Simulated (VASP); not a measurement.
Input for VASP

**INCAR**
```
! general
SYSTEM   =  K2S
PREC     =  Accurate
ENCUT    =  520   ! plane-wave cut-off (eV)
LREAL    =  .FALSE.   ! projection in real space or not
LASPH    =  .TRUE.   ! aspherical one-centre terms

! electronic loop
EDIFF    =  1E-7
NELM     =  100   ! most electronic steps
ALGO     =  Normal   ! blocked Davidson
LMIXTAU  =  .TRUE.

! smearing
ISMEAR   =  0   ! Gaussian
SIGMA    =  0.05

! functional
METAGGA  =  R2SCAN

! ions
ISIF     =  2   ! forces and stress, cell fixed

! output
LWAVE    =  .FALSE.
LCHARG   =  .FALSE.
```

### POSCAR
```
K2S
1
    0.0000000000     3.7416023754     3.7416023754
    3.7416023754     0.0000000000     3.7416023754
    3.7416023754     3.7416023754     0.0000000000
K S
2 1
Direct
  0.2500000000   0.2500000000   0.2500000000
  0.7500000000   0.7500000000   0.7500000000
  0.0000000000   0.0000000000   0.0000000000
```

**KPOINTS**
```
K-points
0
Gamma
  5 5 5
0 0 0
```

POTCAR, in this order: K_sv S (PBE.64 set). Program: vasp_std.

Translate this r2SCAN calculation to the unnamed code.

One equivalent input (not run):
Unnamed-code input:
```yaml
crystal:
  lattice:
    - [0.0000000, 3.7416024, 3.7416024]
    - [3.7416024, 0.0000000, 3.7416024]
    - [3.7416024, 3.7416024, 0.0000000]
  atoms:
    - { symbol: K, position: [0.2500000, 0.2500000, 0.2500000] }
    - { symbol: K, position: [0.7500000, 0.7500000, 0.7500000] }
    - { symbol: S, position: [0.0000000, 0.0000000, 0.0000000] }
kpoints:
  mp_grid: { grid: [5, 5, 5] }
hamiltonian:
  xc: r2scan
  pseudopotentials: { kind: paw }
scf:
  occupations: { method: gaussian, width: 0.05 }
  max_iter: 100
output: { forces: true, stress: true, eigenvalues: true }
```
What does not carry over: each code has its own PAW files, so the cut-off isn't converted (ENCUT is set for VASP's; basis.ecutwfc is left out, and the unnamed code then takes the one that its files recommend); the unnamed code stops its SCF on the density residual and VASP on the energy change (EDIFF).

The compound is K2S in the antifluorite structure. This cell is one point of a volume scan, at 1.03 of the reference volume.
